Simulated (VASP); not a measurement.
VASP input:

POSCAR:
```
Rh
1
    0.0000000000     1.9380000000     1.9380000000
    1.9380000000     0.0000000000     1.9380000000
    1.9380000000     1.9380000000     0.0000000000
Rh
1
Direct
  0.0000000000   0.0000000000   0.0000000000
```

INCAR:
```
SYSTEM = Rh
PREC = Accurate
ENCUT = 400
EDIFF = 1E-6
NELM = 100
ALGO = Normal
LREAL = .FALSE.
LASPH = .TRUE.
ISMEAR = 1
SIGMA = 0.1
LMAXMIX = 4
LWAVE = .FALSE.
LCHARG = .FALSE.
ISIF = 2
METAGGA = R2SCAN
LEPSILON = .TRUE.
```

### KPOINTS
```
Automatic mesh
0
Gamma
12 12 12
0 0 0
```

POTCAR, in this order: Rh_pv (PBE.64 set). Program: vasp_std.

What VASP printed:

### standard output
```
 POSCAR found type information on POSCAR Rh
 POSCAR found :  1 types and       1 ions
 Reading from existing POTCAR
 Reading from existing POTCAR

 -----------------------------------------------------------------------------
|                                                                             |
|               ----> ADVICE to this user running VASP <----                  |
|                                                                             |
|     You enforced a specific xc type in the INCAR file but a different       |
|     type was found in the POTCAR file.                                      |
|     I HOPE YOU KNOW WHAT YOU ARE DOING!                                     |
|                                                                             |
 -----------------------------------------------------------------------------

 LDA part: xc-table for (None), standard interpolation
 POSCAR, INCAR and KPOINTS ok, starting setup
 WAVECAR not read
 entering main loop
       N       E                     dE             d eps       ncg     rms          rms(c)
DAV:   1     0.783812320952E+02    0.78381E+02   -0.85961E+03  1600   0.123E+03
DAV:   2    -0.277310239229E+02   -0.10611E+03   -0.10165E+03  1659   0.350E+02
DAV:   3    -0.291140184625E+02   -0.13830E+01   -0.13718E+01  1872   0.453E+01
DAV:   4    -0.291235246912E+02   -0.95062E-02   -0.95047E-02  1773   0.391E+00
DAV:   5    -0.291237239097E+02   -0.19922E-03   -0.19921E-03  2005   0.468E-01    0.113E+01
DAV:   6    -0.241096109737E+02    0.50141E+01   -0.54087E+00  1644   0.352E+01    0.242E+00
DAV:   7    -0.241023420124E+02    0.72690E-02   -0.91747E-02  1722   0.459E+00    0.145E+00
DAV:   8    -0.241027247158E+02   -0.38270E-03   -0.81469E-03  1743   0.121E+00    0.330E-01
DAV:   9    -0.241028405076E+02   -0.11579E-03   -0.12319E-03  1779   0.455E-01    0.338E-02
DAV:  10    -0.241028973950E+02   -0.56887E-04   -0.21181E-04  1758   0.193E-01    0.339E-02
DAV:  11    -0.241028815360E+02    0.15859E-04   -0.22201E-05  1806   0.684E-02    0.113E-03
DAV:  12    -0.241028812826E+02    0.25343E-06   -0.21382E-07  1109   0.575E-03
   1 F= -.24102881E+02 E0= -.24103083E+02  d E =0.603683E-03

 -----------------------------------------------------------------------------
|                                                                             |
|     EEEEEEE  RRRRRR   RRRRRR   OOOOOOO  RRRRRR      ###     ###     ###     |
|     E        R     R  R     R  O     O  R     R     ###     ###     ###     |
|     E        R     R  R     R  O     O  R     R     ###     ###     ###     |
|     EEEEE    RRRRRR   RRRRRR   O     O  RRRRRR       #       #       #      |
|     E        R   R    R   R    O     O  R   R                               |
|     E        R    R   R    R   O     O  R    R      ###     ###     ###     |
|     EEEEEEE  R     R  R     R  OOOOOOO  R     R     ###     ###     ###     |
|                                                                             |
|     You have switched on METAGGA and linear-response routines. This         |
|     combination is currently not supported. If you have selected            |
|     LEPSILON=.TRUE., you can try using LCALCEPS=.TRUE. instead. In all      |
|     other cases, VASP will stop. SOOO sorry...                              |
|                                                                             |
|       ---->  I REFUSE TO CONTINUE WITH THIS SICK JOB ... BYE!!! <----       |
|                                                                             |
 -----------------------------------------------------------------------------
```

Problem. From input and log, find the fault in this run and mend it.

Solution. The cause: LEPSILON was set with a meta-GGA. VASP stops with an error: You have switched on METAGGA and linear-response routines. This combination is currently not supported. If you have selected LEPSILON=.TRUE., you can try using LCALCEPS=.TRUE. instead. In all other cases, VASP will stop. SOOO sorry... ----> I REFUSE TO CONTINUE WITH THIS SICK JOB ... BYE!!! <---- To mend it, remove LEPSILON: Rh is a metal, so it has no finite static dielectric constant to compute. For an insulator, use a GGA with LEPSILON, or finite fields (LCALCEPS) with the meta-GGA. The plain static run on this cell (PBE GGA, plane waves, VASP's PBE PAW potentials (set 64)) converges, and its OSZICAR ends with
```
   1 F= -.72452808E+01 E0= -.72455113E+01  d E =0.691647E-03
```

The compound is Rh in the fcc structure. The cell was not relaxed at this level.
